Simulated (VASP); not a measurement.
VSe: single point with LDA+U

VSe:

```xyz
2
Lattice="0.0000 3.0265 3.0265 3.0265 0.0000 3.0265 3.0265 3.0265 0.0000" Properties=species:S:1:pos:R:3 pbc="T T T"
V     0.0000    0.0000    0.0000
Se    1.5133    1.5133    1.5133
```

The cell comes from a database or a generator and needn't be the stable form of this composition.

```yaml
Program: VASP 6.6.1
Task: single point
Functional: LDA
Potentials_or_basis: VASP PAW LDA potentials, release 64 (V_sv, Se)
Cutoff: 520 eV
k_mesh: 5 × 5 × 5
Occupations: gaussian, width 0.05 eV
Spin: collinear spin, ferromagnetic start
Starting_moments: "[2.0, 0.0] μB"
Hubbard_terms: V d U = 7 eV
```

```
Pressure                                              : -5.4 GPa
Band gap on the k mesh                                : none (metal or under the smearing width)
Net moment                                            : 3.00 μB per cell
Site moments                                          : V +2.75; Se -0.13 μB
Valence electrons inside the program's atomic spheres : V 11.26; Se 3.90
```

Levels at points of the mesh, in eV from the Fermi level:
Spin up:
| k point | band 8 | band 9 | band 10 | band 11 | band 12 | band 13 | band 14 |
| --- | --- | --- | --- | --- | --- | --- | --- |
| (0.00, 0.00, 0.00) | -3.71 | -3.71 | -3.71 | -0.05 | 1.82 | 1.82 | 1.82 |
Spin down:
```
           k point  band 5  band 6  band 7  band 8  band 9  band 10  band 11  band 12
(0.00, 0.00, 0.00)  -13.97   -2.96   -2.96   -2.96    0.51     3.29     3.29     4.89
```

Eigenvalues of the final occupation matrices:
| site | spin | trace | eigenvalues |
| --- | --- | --- | --- |
| site 1 d | 1 | 2.84 | 0.35 0.35 0.35 0.90 0.90 |
| site 1 d | 2 | 0.13 | 0.01 0.01 0.04 0.04 0.04 |

Wall time 17 s on 1 thread of Intel(R) Xeon(R) Platinum 8375C CPU @ 2.90GHz (Ice Lake), on a shared host, peak memory 0.16 GiB.

The state reached can hang on the start; a lower one may exist.
